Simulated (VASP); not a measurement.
# Driving VASP from ASE on Al2Au, part 2 of 4

Do ASE scripts that read Al2Au from different structure formats give one answer, and do several routes find one equilibrium volume? All runs use r2SCAN. Left out of this account: 1 further run (self-consistent run: a reference on another mesh). The start is a cell from a database of measured crystal structures.

VASP 6.6.1; r2SCAN; plane waves and PAW (Al, Au).

So far. Step 2 (Self-consistent run (r2SCAN, through ASE)): The pressure is 0.28 GPa and the largest force 0.000 eV/Å.

## (3) Self-consistent run (r2SCAN, through ASE), try 2

System of this step: Al2Au. It takes space group Fm-3m (No. 225, cubic). Conventional cell: a = 6.000 Å, b = 6.000 Å, c = 6.000 Å, α = 90.00°, β = 90.00°, γ = 90.00°. Nearest to Al lie 4 Au at 2.60 Å. Nearest to Au lie 8 Al at 2.60 Å. Farther neighbours are not listed.

The single point through ASE, with the structure read from a CIF with its space group. The file expands to the conventional cell of 12 atoms, on a 4×4×4 mesh.

run.py reads:

```python
import numpy as np
from ase.calculators.vasp import Vasp
from ase.io import read
from ase.dft.bandgap import bandgap

atoms = read('Al2Au.cif')

calc = Vasp(
    xc='r2scan',
    pp='PBE',
    prec='Accurate',
    encut=400,
    ediff=1e-06,
    nelm=100,
    ismear=-1,
    sigma=0.05,
    lreal=False,
    algo='Normal',
    lasph=True,
    nbands=46,
    lorbit=11,
    lwave=False,
    lcharg=False,
    kpar=4,
    isif=2,
    pp_version='64',
    setups={'Al': '', 'Au': ''},
    kpts=(4, 4, 4),
    gamma=True,
    txt='vasp.out',
)
atoms.calc = calc

print("energy (eV):", round(atoms.get_potential_energy(), 6))
print("Fermi level (eV):", round(calc.get_fermi_level(), 4))
print("forces (eV/A):")
print(np.round(atoms.get_forces(), 4))
print("stress (GPa, Voigt, tension positive):", np.round(atoms.get_stress() * 160.21766, 3))
gap, p1, p2 = bandgap(calc, direct=False)
print("gap on the mesh (eV):", round(gap, 4))
```

Al2Au.cif reads:

```cif
data_Al2Au
_cell_length_a 6.00000000
_cell_length_b 6.00000000
_cell_length_c 6.00000000
_cell_angle_alpha 90.00000000
_cell_angle_beta 90.00000000
_cell_angle_gamma 90.00000000
_space_group_name_H-M_alt 'Fm-3m'
_space_group_name_Hall '-F 4 2 3'
_space_group_IT_number 225
loop_
_space_group_symop_operation_xyz
'x,y,z'
'-x,-y,-z'
'-y,x,z'
'y,-x,-z'
'-x,-y,z'
'x,y,-z'
'y,-x,z'
'-y,x,-z'
'x,-y,-z'
'-x,y,z'
'-y,-x,-z'
'y,x,z'
'-x,y,-z'
'x,-y,z'
'y,x,-z'
'-y,-x,z'
'z,x,y'
'-z,-x,-y'
'z,-y,x'
'-z,y,-x'
'z,-x,-y'
'-z,x,y'
'z,y,-x'
'-z,-y,x'
'-z,x,-y'
'z,-x,y'
'-z,-y,-x'
'z,y,x'
'-z,-x,y'
'z,x,-y'
'-z,y,x'
'z,-y,-x'
'y,z,x'
'-y,-z,-x'
'x,z,-y'
'-x,-z,y'
'-y,z,-x'
'y,-z,x'
'-x,z,y'
'x,-z,-y'
'-y,-z,x'
'y,z,-x'
'-x,-z,-y'
'x,z,y'
'y,-z,-x'
'-y,z,x'
'x,-z,y'
'-x,z,-y'
'x,y+1/2,z+1/2'
'-x,-y+1/2,-z+1/2'
'-y,x+1/2,z+1/2'
'y,-x+1/2,-z+1/2'
'-x,-y+1/2,z+1/2'
'x,y+1/2,-z+1/2'
'y,-x+1/2,z+1/2'
'-y,x+1/2,-z+1/2'
'x,-y+1/2,-z+1/2'
'-x,y+1/2,z+1/2'
'-y,-x+1/2,-z+1/2'
'y,x+1/2,z+1/2'
'-x,y+1/2,-z+1/2'
'x,-y+1/2,z+1/2'
'y,x+1/2,-z+1/2'
'-y,-x+1/2,z+1/2'
'z,x+1/2,y+1/2'
'-z,-x+1/2,-y+1/2'
'z,-y+1/2,x+1/2'
'-z,y+1/2,-x+1/2'
'z,-x+1/2,-y+1/2'
'-z,x+1/2,y+1/2'
'z,y+1/2,-x+1/2'
'-z,-y+1/2,x+1/2'
'-z,x+1/2,-y+1/2'
'z,-x+1/2,y+1/2'
'-z,-y+1/2,-x+1/2'
'z,y+1/2,x+1/2'
'-z,-x+1/2,y+1/2'
'z,x+1/2,-y+1/2'
'-z,y+1/2,x+1/2'
'z,-y+1/2,-x+1/2'
'y,z+1/2,x+1/2'
'-y,-z+1/2,-x+1/2'
'x,z+1/2,-y+1/2'
'-x,-z+1/2,y+1/2'
'-y,z+1/2,-x+1/2'
'y,-z+1/2,x+1/2'
'-x,z+1/2,y+1/2'
'x,-z+1/2,-y+1/2'
'-y,-z+1/2,x+1/2'
'y,z+1/2,-x+1/2'
'-x,-z+1/2,-y+1/2'
'x,z+1/2,y+1/2'
'y,-z+1/2,-x+1/2'
'-y,z+1/2,x+1/2'
'x,-z+1/2,y+1/2'
'-x,z+1/2,-y+1/2'
'x+1/2,y,z+1/2'
'-x+1/2,-y,-z+1/2'
'-y+1/2,x,z+1/2'
'y+1/2,-x,-z+1/2'
'-x+1/2,-y,z+1/2'
'x+1/2,y,-z+1/2'
'y+1/2,-x,z+1/2'
'-y+1/2,x,-z+1/2'
'x+1/2,-y,-z+1/2'
'-x+1/2,y,z+1/2'
'-y+1/2,-x,-z+1/2'
'y+1/2,x,z+1/2'
'-x+1/2,y,-z+1/2'
'x+1/2,-y,z+1/2'
'y+1/2,x,-z+1/2'
'-y+1/2,-x,z+1/2'
'z+1/2,x,y+1/2'
'-z+1/2,-x,-y+1/2'
'z+1/2,-y,x+1/2'
'-z+1/2,y,-x+1/2'
'z+1/2,-x,-y+1/2'
'-z+1/2,x,y+1/2'
'z+1/2,y,-x+1/2'
'-z+1/2,-y,x+1/2'
'-z+1/2,x,-y+1/2'
'z+1/2,-x,y+1/2'
'-z+1/2,-y,-x+1/2'
'z+1/2,y,x+1/2'
'-z+1/2,-x,y+1/2'
'z+1/2,x,-y+1/2'
'-z+1/2,y,x+1/2'
'z+1/2,-y,-x+1/2'
'y+1/2,z,x+1/2'
'-y+1/2,-z,-x+1/2'
'x+1/2,z,-y+1/2'
'-x+1/2,-z,y+1/2'
'-y+1/2,z,-x+1/2'
'y+1/2,-z,x+1/2'
'-x+1/2,z,y+1/2'
'x+1/2,-z,-y+1/2'
'-y+1/2,-z,x+1/2'
'y+1/2,z,-x+1/2'
'-x+1/2,-z,-y+1/2'
'x+1/2,z,y+1/2'
'y+1/2,-z,-x+1/2'
'-y+1/2,z,x+1/2'
'x+1/2,-z,y+1/2'
'-x+1/2,z,-y+1/2'
'x+1/2,y+1/2,z'
'-x+1/2,-y+1/2,-z'
'-y+1/2,x+1/2,z'
'y+1/2,-x+1/2,-z'
'-x+1/2,-y+1/2,z'
'x+1/2,y+1/2,-z'
'y+1/2,-x+1/2,z'
'-y+1/2,x+1/2,-z'
'x+1/2,-y+1/2,-z'
'-x+1/2,y+1/2,z'
'-y+1/2,-x+1/2,-z'
'y+1/2,x+1/2,z'
'-x+1/2,y+1/2,-z'
'x+1/2,-y+1/2,z'
'y+1/2,x+1/2,-z'
'-y+1/2,-x+1/2,z'
'z+1/2,x+1/2,y'
'-z+1/2,-x+1/2,-y'
'z+1/2,-y+1/2,x'
'-z+1/2,y+1/2,-x'
'z+1/2,-x+1/2,-y'
'-z+1/2,x+1/2,y'
'z+1/2,y+1/2,-x'
'-z+1/2,-y+1/2,x'
'-z+1/2,x+1/2,-y'
'z+1/2,-x+1/2,y'
'-z+1/2,-y+1/2,-x'
'z+1/2,y+1/2,x'
'-z+1/2,-x+1/2,y'
'z+1/2,x+1/2,-y'
'-z+1/2,y+1/2,x'
'z+1/2,-y+1/2,-x'
'y+1/2,z+1/2,x'
'-y+1/2,-z+1/2,-x'
'x+1/2,z+1/2,-y'
'-x+1/2,-z+1/2,y'
'-y+1/2,z+1/2,-x'
'y+1/2,-z+1/2,x'
'-x+1/2,z+1/2,y'
'x+1/2,-z+1/2,-y'
'-y+1/2,-z+1/2,x'
'y+1/2,z+1/2,-x'
'-x+1/2,-z+1/2,-y'
'x+1/2,z+1/2,y'
'y+1/2,-z+1/2,-x'
'-y+1/2,z+1/2,x'
'x+1/2,-z+1/2,y'
'-x+1/2,z+1/2,-y'
loop_
_atom_site_label
_atom_site_type_symbol
_atom_site_symmetry_multiplicity
_atom_site_Wyckoff_symbol
_atom_site_fract_x
_atom_site_fract_y
_atom_site_fract_z
_atom_site_occupancy
Al1 Al 8 c 0.2500000000 0.7500000000 0.7500000000 1
Au1 Au 4 a 0.0000000000 0.0000000000 0.0000000000 1
```

PAW data sets: Al and Au (PBE family, release 64).

On the command line:

```
$ export ASE_VASP_COMMAND="mpirun -np 4 vasp_std"
$ python run.py
```

Log:

```text
energy (eV): -262.052229
Fermi level (eV): 7.8066
forces (eV/A):
[[ 0. -0.  0.]
 [ 0. -0.  0.]
 [ 0. -0.  0.]
 [ 0. -0.  0.]
 [ 0. -0.  0.]
 [ 0. -0.  0.]
 [ 0. -0.  0.]
 [ 0.  0. -0.]
 [-0. -0.  0.]
 [-0.  0. -0.]
 [ 0.  0. -0.]
 [-0.  0.  0.]]
stress (GPa, Voigt, tension positive): [-0.424 -0.424 -0.424  0.    -0.    -0.   ]
gap on the mesh (eV): 0.0
```

Elapsed: 86 s, on 4 MPI ranks of AMD EPYC 7R43, shared host; peak memory 1 GiB.

The INCAR that ASE wrote:

```
ENCUT = 400.000000
SIGMA = 0.050000
EDIFF = 1.00e-06
ALGO = Normal
METAGGA = R2SCAN
PREC = Accurate
ISIF = 2
ISMEAR = -1
KPAR = 4
LORBIT = 11
NBANDS = 46
NELM = 100
LASPH = .TRUE.
LCHARG = .FALSE.
LWAVE = .FALSE.
LREAL = .FALSE.
```

The KPOINTS that ASE wrote:

```
KPOINTS created by Atomic Simulation Environment
0
Gamma
4 4 4
0 0 0
```

vasp.out:

```text
[banner, memory and clock lines left out]
running    4 mpi-ranks, on    1 nodes
 distrk:  each k-point on    1 cores,    4 groups
 distr:  one band on    1 cores,    1 groups

 POSCAR found type information on POSCAR AlAu
 POSCAR found :  2 types and      12 ions
 [... a notice as in an earlier step ...]

 LDA part: xc-table for (None), standard interpolation
 POSCAR, INCAR and KPOINTS ok, starting setup
 FFT: planning ... GRIDC
 FFT: planning ... GRID_SOFT
 FFT: planning ... GRID
 WAVECAR not read
 entering main loop
       N       E                     dE             d eps       ncg     rms          rms(c)
DAV:   1     0.191578999992E+02    0.19158E+02   -0.25897E+04   920   0.108E+03
DAV:   2    -0.271876995418E+03   -0.29103E+03   -0.27675E+03  1080   0.217E+02
DAV:   3    -0.283323997031E+03   -0.11447E+02   -0.11293E+02  1116   0.395E+01
DAV:   4    -0.283444793724E+03   -0.12080E+00   -0.12068E+00  1062   0.473E+00
DAV:   5    -0.283446965280E+03   -0.21716E-02   -0.21714E-02  1080   0.664E-01    0.203E+01
DAV:   6    -0.262394371208E+03    0.21053E+02   -0.35685E+01  1034   0.364E+01    0.111E+01
DAV:   7    -0.262086709936E+03    0.30766E+00   -0.18892E+00  1018   0.804E+00    0.484E+00
DAV:   8    -0.262078152314E+03    0.85576E-02   -0.23013E-01  1026   0.204E+00    0.120E+00
DAV:   9    -0.262072037314E+03    0.61150E-02   -0.70220E-02  1018   0.173E+00    0.348E-01
DAV:  10    -0.262073369850E+03   -0.13325E-02   -0.37307E-03  1038   0.254E-01    0.340E-01
DAV:  11    -0.262072716150E+03    0.65370E-03   -0.23120E-03  1052   0.283E-01    0.684E-02
DAV:  12    -0.262072757422E+03   -0.41273E-04   -0.10158E-04  1028   0.523E-02    0.129E-02
DAV:  13    -0.262072757153E+03    0.26948E-06   -0.57493E-06  1046   0.131E-02
   1 F= -.26207276E+03 E0= -.26205223E+03  d E =-.410567E-01
```

OUTCAR, selected parts (step 3):

```text
  LATTYP: Found a simple cubic cell.
 ALAT       =     6.0000000000

The static configuration has the point symmetry O_h .

 Found     10 irreducible k-points:

   k-points           NKPTS =     10   k-points in BZ     NKDIM =     10   number of bands    NBANDS=     46

   dimension x,y,z NGX =    40 NGY =   40 NGZ =   40
   dimension x,y,z NGXF=    80 NGYF=   80 NGZF=   80

   ENCUT  =  400.0 eV  29.40 Ry    5.42 a.u.   9.78  9.78  9.78*2*pi/ulx,y,z

   NELECT =      68.0000    total number of electrons

 E-fermi :   7.8066

 k-point     1 :       0.0000    0.0000    0.0000
  band No.  band energies     occupation
    ...
     29       5.4560      2.00000
     30       5.4560      2.00000
     31       5.4560      2.00000
     32       5.4560      2.00000
     33       5.4560      2.00000
     34       9.2928      0.00000
     35       9.2928      0.00000
     36       9.2928      0.00000
     37      10.0899      0.00000
     38      10.0899      0.00000
    ...

 k-point     2 :       0.2500    0.0000    0.0000
  band No.  band energies     occupation
    ...
     29       4.7475      2.00000
     30       5.4390      2.00000
     31       5.4390      2.00000
     32       5.9678      2.00000
     33       5.9678      2.00000
     34       9.0621      0.00000
     35       9.0621      0.00000
     36       9.3478      0.00000
     37       9.3638      0.00000
     38      10.0998      0.00000
    ...

  Total        0.5711478      0.5711478      0.5711478      0.0000000      0.0000000      0.0000000
  in kB        4.2364817      4.2364817      4.2364817      0.0000000      0.0000000      0.0000000
  external PRESSURE =       4.2364817 kB  Pullay stress =       0.0000000 kB

  energy-cutoff  :      400.00
  volume of cell :      216.00
      direct lattice vectors                 reciprocal lattice vectors
     6.000000000  0.000000000  0.000000000     0.166666667  0.000000000  0.000000000
     0.000000000  6.000000000  0.000000000     0.000000000  0.166666667  0.000000000
     0.000000000  0.000000000  6.000000000     0.000000000  0.000000000  0.166666667

 POSITION                                       TOTAL-FORCE (eV/Angst)
 -----------------------------------------------------------------------------------
      1.50000      4.50000      4.50000         0.000000     -0.000000      0.000000
      4.50000      1.50000      1.50000         0.000000     -0.000000      0.000000
      1.50000      1.50000      4.50000         0.000000     -0.000000      0.000000
      4.50000      4.50000      1.50000         0.000000     -0.000000      0.000000
      4.50000      1.50000      4.50000         0.000000     -0.000000      0.000000
      1.50000      4.50000      1.50000         0.000000     -0.000000      0.000000
      4.50000      4.50000      4.50000         0.000000     -0.000000      0.000000
      1.50000      1.50000      1.50000         0.000000      0.000000     -0.000000
      0.00000      0.00000      0.00000        -0.000000     -0.000000      0.000000
      0.00000      3.00000      3.00000        -0.000000      0.000000     -0.000000
      3.00000      0.00000      3.00000         0.000000      0.000000     -0.000000
      3.00000      3.00000      0.00000        -0.000000      0.000000      0.000000
 -----------------------------------------------------------------------------------
    total drift:                               -0.000000     -0.000000     -0.000000

  FREE ENERGIE OF THE ION-ELECTRON SYSTEM (eV)
  ---------------------------------------------------
  free  energy   TOTEN  =      -262.0727571529 eV

  energy  without entropy=     -262.0317004361  energy(sigma->0) =     -262.05222879

 total charge
# of ion       s       p       d       tot
------------------------------------------
    1        0.391   0.370   0.000   0.760
    2        0.391   0.370   0.000   0.760
    3        0.391   0.370   0.000   0.760
    4        0.391   0.370   0.000   0.760
    5        0.391   0.370   0.000   0.760
    6        0.391   0.370   0.000   0.760
    7        0.391   0.370   0.000   0.760
    8        0.391   0.370   0.000   0.760
    9        0.762   0.731   8.532  10.024
   10        0.762   0.731   8.532  10.024
   11        0.762   0.731   8.532  10.024
   12        0.762   0.731   8.532  10.024
--------------------------------------------------
tot          6.171   5.879  34.127  46.177

[... 1 part as in an earlier step ...]

[... 7 further parts left out ...]
```

The k-mesh is coarse for a metal.

This step gave:

- SCF cycles: 13
- electrons: 68
- bands: 46
- irreducible k-points: 10
- free energy (TOTEN): -262.0728 eV
- energy at zero smearing: -262.0522 eV
- Fermi energy: 7.807 eV
- pressure: 0.4236 GPa

The energy lies +8.54 meV an atom from the first script, since this cell and mesh sample the zone at other points.

(Continued in part 3 of 4.)

[Lines on the potential files, build, host, timing and source positions are cut from VASP's logs without a mark.]

[Logs are printed without paths, hosts, clocks, repeated set-up lines and the standing remarks that a program may print on its own settings, such as how far it seeks lower states.]

[Hosts, paths, dates, database ids (printed as entryN), source tags and the programs' standing remarks are cut or masked in the printed files.]

[A measured line is paired with the nearest computed mode of its activity, which favours agreement.]

[In band tables of VASP the shares of atoms and orbitals are scaled to a sum of 1 inside the atoms' spheres.]
